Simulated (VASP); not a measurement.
# Li2ZnSn (a cell with a defect) in VASP: a series of runs

Runs on Li2ZnSn (a cell with a defect). Level: PBE. Tasks: single point.

Program: VASP 6.6.1. These are calculated values, not measurements. Logs are shortened: lines on timing, memory, paths and dates and some standing lists are left out, and cuts for length are marked.

### Step 1. The structure

The cell holds a defect, 8 atoms: a = 7.915 Å, b = 4.736 Å, c = 4.596 Å, α = 59.48°, β = 75.01°, γ = 90.27°.

The cell was built by a generator and needn't be a form met in nature.

### Step 2. Single point, PBE

The input, INCAR:

```
SYSTEM = Li2ZnSn
PREC = Accurate
ENCUT = 520
EDIFF = 1E-6
ISMEAR = -1
SIGMA = 0.05
LREAL = .False.
LASPH = .True.
NELM = 100
ALGO = Fast
ISIF = 2
LWAVE = .False.
LCHARG = .False.
GGA = PE
NBANDS = 42
```

The input, KPOINTS:

```
regular mesh
0
Gamma
  2 4 4
  0 0 0
```

The input, POSCAR:

```
Li2ZnSn
1.0
   -3.3174370000      6.3889370000      3.2906330000
    3.3432080000     -0.0189000000      3.3542040000
    3.3121780000      3.1857750000      0.0121290000
Li Sn Zn
4 2 2
Direct
    0.1199378679      0.3976522857      0.2469788816
    0.6153230310      0.8689148355      0.2776908007
    0.3798613627      0.0947998380      0.7628550044
    0.4737973072      0.4697507991      0.0566358716
    0.8604877797      0.6228334274      0.7746015767
    0.0077008499      0.9929227668     -0.0065287110
    0.2353883236      0.7696028099      0.4643903990
    0.7343719846      0.1976556320      0.5758926312
```

Potentials or basis: VASP PAW PBE potentials, release 64 (Li_sv, Sn_d, Zn).

Launch:

```console
$ cat potpaw_PBE.64/Li_sv/POTCAR potpaw_PBE.64/Sn_d/POTCAR potpaw_PBE.64/Zn/POTCAR > POTCAR
$ mpirun -np 1 vasp_std > vasp.out
```

OUTCAR:

```text
SYSTEM = Li2ZnSn
   PREC = Accurate
   ENCUT = 520
   EDIFF = 1E-6
   ISMEAR = -1
   LREAL = .False.
   LASPH = .True.
   NELM = 100
   ISIF = 2
   GGA = PE

 ion  position               nearest neighbor table
   1  0.120  0.398  0.247-   7 2.68   6 2.70   6 2.82   6 2.93   5 3.17
   2  0.615  0.869  0.278-   8 2.65   6 2.97   5 3.15
   3  0.380  0.095  0.763-   7 2.67   8 2.68   6 2.81
   4  0.474  0.470  0.057-   5 2.92
   5  0.860  0.623  0.775-   8 2.69   6 2.80   7 2.85   8 2.86   4 2.92   6 2.96   6 2.98   8 3.03
                             2 3.15   1 3.17
   6  0.008  0.993  0.993-   1 2.70   5 2.80   3 2.81   1 2.82   1 2.93   5 2.96   7 2.96   2 2.97
                             5 2.98   8 3.10   7 3.26   7 3.36
   7  0.235  0.770  0.464-   3 2.67   1 2.68   5 2.85   6 2.96   6 3.26   6 3.36
   8  0.734  0.198  0.576-   2 2.65   3 2.68   5 2.69   5 2.86   5 3.03   6 3.10

  LATTYP: Found a triclinic cell.
 ALAT       =     4.6303747173
 B/A-ratio  =     1.0227745760
 C/A-ratio  =     1.7094323559
 COS(alpha) =     0.0046465468
 COS(beta)  =     0.2613816942
 COS(gamma) =     0.5186959283

  Lattice vectors:

 A1 = (  -0.0310300000,   3.2046750000,  -3.3420750000)
 A2 = (  -3.3432080000,   0.0189000000,  -3.3542040000)
 A3 = (  -3.3174370000,   6.3889370000,   3.2906330000)

Analysis of symmetry for initial positions (statically):
=====================================================================
 Subroutine PRICEL returns:
 Original cell was already a primitive cell.

 Routine SETGRP: Setting up the symmetry group for a
 triclinic supercell.

 Subroutine GETGRP returns: Found  1 space group operations
 (whereof  1 operations were pure point group operations)
 out of a pool of  2 trial point group operations.

The static configuration has the point symmetry C_1 .

Analysis of symmetry for dynamics (positions and initial velocities):
=====================================================================
 Subroutine PRICEL returns:
 Original cell was already a primitive cell.

 Routine SETGRP: Setting up the symmetry group for a
 triclinic supercell.

 Subroutine GETGRP returns: Found  1 space group operations
 (whereof  1 operations were pure point group operations)
 out of a pool of  2 trial point group operations.

The dynamic configuration has the point symmetry C_1 .

 Subroutine INISYM returns: Found  1 space group operations
 (whereof  1 operations are pure point group operations),
 and found     1 'primitive' translations

----------------------------------------------------------------------------------------

                                     Primitive cell
[... 108 lines left out ...]
   PSTRESS=    0.0 pullay stress
   NELECT =      64.0000    total number of electrons
   NUPDOWN=      -1.0000    fix difference up-down
   EMIN   =  10.00;   EMAX   =-10.00  energy-range for DOS
   EFERMI =   0.00;   METHOD = LEGACY
   ISMEAR =    -1;   SIGMA  =   0.05  broadening in eV -4-tet -1-fermi 0-gaus
   EFERMI_NEDOS =   21; number of points for ismear=-14 and -15
   IALGO  =     68    algorithm
   IMIX   =      4    mixing-type and parameters
     AMIX     =   0.40;   BMIX     =  1.00
     AMIX_MAG =   1.60;   BMIX_MAG =  1.00
  volume/ion in A,a.u.               =      17.68       119.30
  Fermi-wavevector in a.u.,A,eV,Ry     =   1.256880  2.375160 21.493781  1.579748
  Thomas-Fermi vector in A             =   2.390567
   LORBIT       =      0    0 simple, 1 ext, 2 COOP (PROOUT), +10 PAW based schemes
   GGA     = PE    functional components
   LHFCALC =     F    Hartree Fock is set to
   AEXX    =    0.0000 exact exchange contribution
   IVDW    =     0    specifies the selected vdW correction
   LEPSILON=     F    determine dielectric tensor
   LRPA    =     F    only Hartree local field effects (RPA)
 non-spin polarized calculation
 RMM-DIIS sequential band-by-band and
  energy-cutoff  :      520.00
  volume of cell :      141.42
 maximum number of plane-waves:      3824
 NGX is ok and might be reduce to    60
   NGX = 29   NGY = 17   NGZ = 17

 number of electron      64.0000009 magnetization

 Free energy of the ion-electron system (eV)
  ---------------------------------------------------
  ext. energy  EPLUGINS =         0.00000000
  ---------------------------------------------------
  free energy    TOTEN  =       -18.23839068 eV

  energy without entropy =      -18.22120412  energy(sigma->0) =      -18.22979740

 E-fermi :   4.8845     XC(G=0):  -9.6111

 val. band max:        4.7415049275   @ k =  -0.0000   0.0000   0.5000
 cond. band min:       4.8880478311   @ k =  -0.0000   0.2500   0.2500
 fundamental gap:      0.1465429036
 Fermi energy:         4.8845470599

 k-point     1 :       0.0000    0.0000    0.0000
  band No.  band energies     occupation
      1     -42.0824      2.00000
      2     -41.9857      2.00000
      3     -41.8643      2.00000
      4     -41.4969      2.00000
      5     -17.2571      2.00000
      6     -17.1859      2.00000
[... 889 lines left out ...]
     41      11.5391      0.00000
     42      12.1480      0.00000

------------------------ aborting loop because EDIFF is reached ----------------------------------------

  FORCE on cell =-STRESS in cart. coord.  units (eV):
  Direction    XX          YY          ZZ          XY          YZ          ZX
  --------------------------------------------------------------------------------------
  -------------------------------------------------------------------------------------
  Total        3.6032168      3.8735263      3.8730713      0.5938388     -0.9470173      1.0395150
  in kB       40.8205058     43.8828164     43.8776617      6.7275440    -10.7286699     11.7765680
  external PRESSURE =      42.8603280 kB  Pullay stress =       0.0000000 kB

 VOLUME and BASIS-vectors are now :
 -----------------------------------------------------------------------------
  energy-cutoff  :      520.00
  volume of cell :      141.42
      direct lattice vectors                 reciprocal lattice vectors
    -3.317437000  6.388937000  3.290633000    -0.075559886  0.078269489  0.075753207
     3.343208000 -0.018900000  3.354204000     0.073578300 -0.077351882  0.224360382
     3.312178000  3.185775000  0.012129000     0.151968668  0.156470314 -0.150588806

 POSITION                                       TOTAL-FORCE (eV/Angst)
 -----------------------------------------------------------------------------------
      1.74959      1.54558      1.73147        -0.287916     -0.063788     -0.169064
      1.78343      4.79950      4.94269         0.113985      0.102122     -0.257355
      1.58348      4.85540      1.57721         0.237747     -0.188667     -0.013307
      0.18627      3.19861      3.13542        -0.208653      0.002813      0.143936
      1.79327      7.95354      4.93006         0.061195     -0.510993     -1.002790
      6.58455      3.19541      3.36786        -0.019625      0.734485      0.796028
      3.33020      2.96878      3.36161        -0.239234      0.704668      0.342258
      0.13203      6.52278      3.08651         0.342501     -0.780640      0.160294
 -----------------------------------------------------------------------------------
    total drift:                                0.000042     -0.000586     -0.000584

  FREE ENERGIE OF THE ION-ELECTRON SYSTEM (eV)
  ---------------------------------------------------
  free  energy   TOTEN  =       -18.2383906827 eV

  energy  without entropy=      -18.2212041241  energy(sigma->0) =      -18.22979740
```

Wall time 3.6 min (1 thread of Intel Xeon 6975P-C (Granite Rapids), shared host); peak memory 0.33 GiB.

What came out:

* Free energy: -18.2384 eV
* Largest force: 1.127 eV/Å
* Band gap on the k mesh: none (metal or under the smearing width)

Forces in eV/Å, atoms in the order of the input:
```
Li  -0.288 -0.064 -0.169
Li   0.114  0.102 -0.257
Li   0.238 -0.189 -0.013
Li  -0.209  0.003  0.144
Sn   0.061 -0.511 -1.003
Sn  -0.020  0.734  0.796
Zn  -0.239  0.705  0.342
Zn   0.343 -0.781  0.160
```

Levels at points of the mesh, in eV from the Fermi level:
| k point | band 28 | band 29 | band 30 | band 31 | band 32 | band 33 | band 34 | band 35 | band 36 | band 37 |
| --- | --- | --- | --- | --- | --- | --- | --- | --- | --- | --- |
| (0.00, 0.00, 0.00) | -2.18 | -1.93 | -1.39 | -0.30 | 0.18 | 0.78 | 0.86 | 1.52 | 1.61 | 1.77 |
| (0.50, 0.00, 0.00) | -2.56 | -1.93 | -1.55 | -1.30 | -0.36 | 0.10 | 0.86 | 1.68 | 1.84 | 2.61 |
| (0.00, 0.50, 0.00) | -4.38 | -3.36 | -2.56 | -2.22 | -1.08 | -0.40 | 0.77 | 2.39 | 3.53 | 3.64 |
| (0.50, 0.50, 0.00) | -4.32 | -3.45 | -2.37 | -1.92 | -0.39 | 0.22 | 0.72 | 1.12 | 1.19 | 2.64 |
| (0.00, 0.00, 0.50) | -4.49 | -3.76 | -2.53 | -2.18 | -0.14 | 0.05 | 0.18 | 0.87 | 1.34 | 2.65 |
| (0.50, 0.00, 0.50) | -4.38 | -3.66 | -2.91 | -2.03 | -1.05 | -0.84 | 0.64 | 1.99 | 3.26 | 3.46 |
| (0.00, 0.50, 0.50) | -4.49 | -3.35 | -2.63 | -2.29 | -1.02 | -0.44 | 0.70 | 2.48 | 3.45 | 3.53 |
| (0.50, 0.50, 0.50) | -4.52 | -3.44 | -2.31 | -1.96 | -0.24 | 0.10 | 0.70 | 1.05 | 1.12 | 2.62 |

Caveat: the k mesh is coarse (spacing up to 0.42 Å⁻¹), so the values aren't converged; the cutoff is under 1.25 times the usual one of these potentials, so pressure, stress and relaxed cells hold a basis-set (Pulay) error.

### Step 3. Single point, PBE

The input, INCAR:

```
SYSTEM = Li2ZnSn
ALGO = Normal
EDIFF = 1E-6
ENCUT = 520
GGA = PE
ISIF = 2
ISMEAR = -1
LASPH = .TRUE.
LCHARG = .FALSE.
LREAL = .FALSE.
LWAVE = .FALSE.
NBANDS = 42
NELM = 100
PREC = Accurate
SIGMA = 0.05
```

The input, KPOINTS:

```
k-points
0
G
  2 4 4
  0 0 0
```

The input, POSCAR:

```
Li2ZnSn
1.0
   -3.3174370000      6.3889370000      3.2906330000
    3.3432080000     -0.0189000000      3.3542040000
    3.3121780000      3.1857750000      0.0121290000
Li Sn Zn
4 2 2
Direct
    0.1136719968      0.3833039813      0.2275067195
    0.5930658730      0.8274835980      0.3350707256
    0.3753822388      0.0736966290      0.7894541805
    0.4821126604      0.4538671476      0.0324155583
    0.8521866636      0.6208679313      0.7823187444
    0.0187739516      1.0059474423     -0.0202918246
    0.2491672178      0.7732608613      0.4557223826
    0.7181806046      0.1837648475      0.5912619436
```

Potentials or basis: VASP PAW PBE potentials, release 64 (Li_sv, Sn_d, Zn).

Launch:

```console
$ cat potpaw_PBE.64/Li_sv/POTCAR potpaw_PBE.64/Sn_d/POTCAR potpaw_PBE.64/Zn/POTCAR > POTCAR
$ mpirun -np 1 vasp_std > vasp.out
```

Run time: 54 s. Hardware: 1 thread of Intel Xeon 6975P-C (Granite Rapids), shared host; peak memory 0.32 GiB.

The run converged. Its results:

* Free energy: -18.3890 eV
* Largest force: 0.655 eV/Å
* Band gap on the k mesh: none (metal or under the smearing width)

Forces on the atoms (eV/Å):
```
Li  -0.037  0.100  0.047
Li  -0.364  0.073  0.127
Li  -0.067 -0.365  0.172
Li   0.191  0.126 -0.097
Sn  -0.279 -0.156 -0.540
Sn   0.118  0.243  0.156
Zn   0.106  0.447 -0.179
Zn   0.334 -0.468  0.314
```

Levels at points of the mesh, in eV from the Fermi level:
```
           k point  band 30  band 31  band 32  band 33  band 34  band 35
(0.00, 0.00, 0.00)    -1.03     0.00     0.40     0.64     1.14     1.52
(0.50, 0.00, 0.00)    -1.10    -0.91    -0.09     0.27     1.02     1.78
(0.00, 0.50, 0.00)    -2.51    -2.24    -0.91    -0.29     0.83     2.28
(0.50, 0.50, 0.00)    -2.36    -1.74    -0.39     0.24     0.77     1.09
(0.00, 0.00, 0.50)    -2.49    -1.93    -0.17     0.02     0.20     0.82
(0.50, 0.00, 0.50)    -2.91    -2.01    -0.92    -0.79     0.68     1.80
(0.00, 0.50, 0.50)    -2.64    -2.24    -0.88    -0.33     0.75     2.32
(0.50, 0.50, 0.50)    -2.39    -1.73    -0.23     0.11     0.75     1.07
```

Caveat: the k mesh is coarse (spacing up to 0.42 Å⁻¹), so the values aren't converged; the cutoff is under 1.25 times the usual one of these potentials, so pressure, stress and relaxed cells hold a basis-set (Pulay) error.

[end of part 1 of 2]
